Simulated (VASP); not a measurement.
Consider the following.

```
GeSi
1.0
    0.00000     2.77209     2.77209
    2.77209     0.00000     2.77209
   11.07484    11.07484     0.01354
Si Ge
4 4
Direct
  0.99243   0.99243   0.00567
  0.24782   0.24782   0.06413
  0.00218   0.00218   0.24837
  0.25757   0.25757   0.30683
  0.00769   0.00769   0.49423
  0.25219   0.25219   0.56085
  0.99781   0.99781   0.75165
  0.24231   0.24231   0.81827
```

Computed with PBEsol GGA, VASP's PBE PAW potentials (set 64) (plane waves; VASP 6.6.1). Run with 400 eV cut-off, 8×8×2 Γ-centred mesh, tetrahedra with Blöchl corrections, potentials Si Ge_d.

Q: Tabulate the total density of states (states/eV per cell) against energy (eV; zero at the valence-band maximum or, without a gap, the Fermi level).

A: 
```
E (eV) | DOS (states/eV)
    -9.99 | ############## 3.08
    -9.68 | ############# 2.94
    -9.26 | ##### 1.19
    -8.95 | ############ 2.62
    -8.53 | # 0.16
    -8.22 | ### 0.66
    -7.91 | ############ 2.55
    -7.49 | #################### 4.44
    -7.18 | ################## 3.90
    -6.87 | ############ 2.71
    -6.45 | ######### 2.05
    -6.14 | ####### 1.56
    -5.73 | ###### 1.41
    -5.41 | ###### 1.23
    -5.10 | #### 0.86
    -4.69 | ### 0.68
    -4.37 | ###################### 4.72
    -3.96 | ################### 4.05
    -3.65 | ######################## 5.16
    -3.33 | ##################### 4.47
    -2.92 | ############################ 6.20
    -2.61 | ######################## 5.14
    -2.29 | ############################ 6.13
    -1.88 | ##################### 4.49
    -1.57 | ####################### 4.93
    -1.15 | ########## 2.18
    -0.84 | ###### 1.24
    -0.53 | ### 0.72
    -0.11 | # 0.11
     0.20 |  0.00
     0.62 | #### 0.87
     0.93 | ######### 2.06
     1.24 | ################# 3.65
     1.66 | ############################## 6.54
     1.97 | ######################### 5.53
     2.28 | ##################### 4.63
     2.70 | ####################### 4.93
     3.01 | ##################### 4.60
     3.43 | ##################### 4.53
     3.74 | ###### 1.24
```
Only 43 bands were computed, so the top of the table lacks states from higher bands: the fall at 3.74 eV is where the computed bands run out, not a feature of the crystal.

Within 2 eV below the valence-band maximum the largest weight inside VASP's projection spheres is Ge p, then Si p.

The structure was generated: Ge4Si4 was put into an ordered model structure (R-3m), which need not be its known phase. It was relaxed first.
